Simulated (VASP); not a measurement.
Data:

```
Cu
1.0
    4.44767     0.00000     0.00000
    2.96511     3.31509     0.00000
    0.00000     0.00000    29.70587
Cu
18
Direct
  0.45000   0.45000   0.26765
  0.75000   0.75000   0.29498
  0.05000   0.05000   0.32232
  0.35000   0.35000   0.34965
  0.65000   0.65000   0.37699
  0.95000   0.95000   0.40432
  0.25000   0.25000   0.43166
  0.55000   0.55000   0.45900
  0.85000   0.85000   0.48633
  0.15000   0.15000   0.51367
  0.45000   0.45000   0.54100
  0.75000   0.75000   0.56834
  0.05000   0.05000   0.59567
  0.35000   0.35000   0.62301
  0.65000   0.65000   0.65035
  0.95000   0.95000   0.67768
  0.25000   0.25000   0.70502
  0.55000   0.55000   0.73235
```

Calculation: PBE GGA, VASP's PBE PAW potentials (set 64) (plane waves; VASP). Numerical set-up: PREC = Normal, LREAL = Auto, EDIFF = 1E-5, 400 eV cut-off, 8×8×1 Γ-centred mesh, first-order Methfessel-Paxton smearing of 0.10 eV, potentials Cu.

Problem. The ions are relaxed. Give the cell that the relaxation ends in.

Solution. 
```
Cu
1.0
    4.44767     0.00000     0.00000
    2.96511     3.31509     0.00000
    0.00000     0.00000    29.70587
Cu
18
Direct
  0.44818   0.44818   0.27134
  0.75028   0.75028   0.29446
  0.05239   0.05239   0.32010
  0.34825   0.34825   0.34939
  0.64904   0.64904   0.37675
  0.95072   0.95072   0.40390
  0.25135   0.25135   0.43122
  0.55040   0.55040   0.45892
  0.84985   0.84985   0.48650
  0.15015   0.15015   0.51350
  0.44960   0.44960   0.54108
  0.74865   0.74865   0.56878
  0.04928   0.04928   0.59610
  0.35096   0.35096   0.62325
  0.65175   0.65175   0.65061
  0.94761   0.94761   0.67990
  0.24972   0.24972   0.70554
  0.55182   0.55182   0.72866
```

Problem. How much energy does the relaxation gain?

Solution. The energy (σ→0) changes by -5.7 meV/atom, in 9 ionic steps.

The cell is a thin slab with vacuum, built from Cu (fcc): (210) face.
